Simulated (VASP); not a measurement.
OSZICAR of a VASP run on CsBr (CsCl type):

File OSZICAR:
```
       N       E                     dE             d eps       ncg     rms          rms(c)
DAV:   1     0.924702666334E+02    0.92470E+02   -0.67389E+03   240   0.113E+03
DAV:   2     0.103929777749E+01   -0.91431E+02   -0.86305E+02   364   0.179E+02
DAV:   3    -0.622991808192E+01   -0.72692E+01   -0.72449E+01   284   0.558E+01
DAV:   4    -0.630697644547E+01   -0.77058E-01   -0.77032E-01   288   0.671E+00
DAV:   5    -0.630764793669E+01   -0.67149E-03   -0.67146E-03   296   0.623E-01    0.180E+00
DAV:   6    -0.606117952095E+01    0.24647E+00   -0.36952E-01   264   0.305E+00    0.110E+00
DAV:   7    -0.602004793502E+01    0.41132E-01   -0.18538E-01   280   0.220E+00    0.593E-01
DAV:   8    -0.602297153376E+01   -0.29236E-02   -0.12875E-02   268   0.808E-01    0.961E-02
DAV:   9    -0.602338172966E+01   -0.41020E-03   -0.25641E-03   280   0.306E-01    0.801E-02
DAV:  10    -0.602343375436E+01   -0.52025E-04   -0.16806E-04   260   0.107E-01    0.124E-02
DAV:  11    -0.602343905740E+01   -0.53030E-05   -0.41849E-05   288   0.394E-02    0.489E-03
DAV:  12    -0.602343893122E+01    0.12618E-06   -0.81346E-06   272   0.179E-02
   1 F= -.60234389E+01 E0= -.60234389E+01  d E =-.504963E-18
```

Q: Which electronic solver shows in the log?

A: It is blocked Davidson (ALGO = Normal, or the opening steps of other solvers). The INCAR had ALGO = Normal.

Q: Can the final energy be trusted as converged?

A: The calculation finished and met its thresholds. It stopped with EDIFF = 1E-6, NELM = 100 (PBE GGA, plane waves, VASP's PBE PAW potentials (set 64)).

The compound is CsBr in the CsCl type structure. It was relaxed first, which changed the volume by +7 %.
